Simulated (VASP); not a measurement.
These are PBE GGA, VASP's PBE PAW potentials (set 64) (plane waves; VASP) values and carry that method's errors.

A VASP calculation is set up with these files.

POSCAR:
```
NiSb
1.0
  1.9856443853  -3.4392371295  -0.0687847426
  1.9856443853   3.4392371295   0.0687847426
  0.0000000000   0.1032257915   5.1612895758
Ni Sb
2 2
Direct
  0.0000000000   0.0000000000   0.5000000000
  0.0000000000   0.0000000000   0.0000000000
  0.3333330000   0.6666670000   0.2500000000
  0.6666670000   0.3333330000   0.7500000000
```

INCAR:
```
ALGO  =  Normal
EDIFF  =  1E-7
EDIFFG  =  -0.01
ENCUT  =  480
GGA  =  PE
IBRION  =  2
ISIF  =  2
ISMEAR  =  1
LASPH  =  .True.
LCHARG  =  .False.
LMAXMIX  =  4
LREAL  =  .False.
LWAVE  =  .False.
NELM  =  100
NSW  =  30
PREC  =  Accurate
SIGMA  =  0.1
SYSTEM  =  NiSb
```

File KPOINTS:
```
Regular mesh
0
Gamma
  8 8 6
```

POTCAR, in this order: Ni Sb (PBE.64 set). Program: vasp_std.

Unless said otherwise, spin-orbit coupling is left out, though it shifts the bands of the heavy elements here.

What does the run give for the energy per atom (σ→0), band gap (on the k-mesh)?

| Item | Result |
|---|---|
| energy per atom (σ→0) | -489.3 kJ/mol-atom |
| band gap (on the k-mesh) | none (metal, semimetal or under 0.01 eV) |

### OSZICAR
```
...
DAV:  17    -0.202871236814E+02    0.29637E-06   -0.17045E-07  2821   0.688E-03    0.122E-03
DAV:  18    -0.202871236987E+02   -0.17293E-07   -0.53184E-08  2406   0.175E-03
   1 F= -.20287124E+02 E0= -.20286945E+02  d E =-.202871E+02
       N       E                     dE             d eps       ncg     rms          rms(c)
DAV:   1    -0.202871338839E+02   -0.10203E-04   -0.17980E-04  4502   0.827E-02    0.349E-03
DAV:   2    -0.202871347772E+02   -0.89327E-06   -0.90110E-06  5196   0.354E-02    0.333E-03
DAV:   3    -0.202871347559E+02    0.21263E-07   -0.80121E-07  4799   0.268E-02
   2 F= -.20287135E+02 E0= -.20286955E+02  d E =-.110572E-04
```

The compound is NiSb in the NiAs type structure. This cell was strained or had an atom moved on purpose. Symmetry was kept, so distortions that lower it aren't found. The run is not spin-polarised, so no magnetic state was tried.
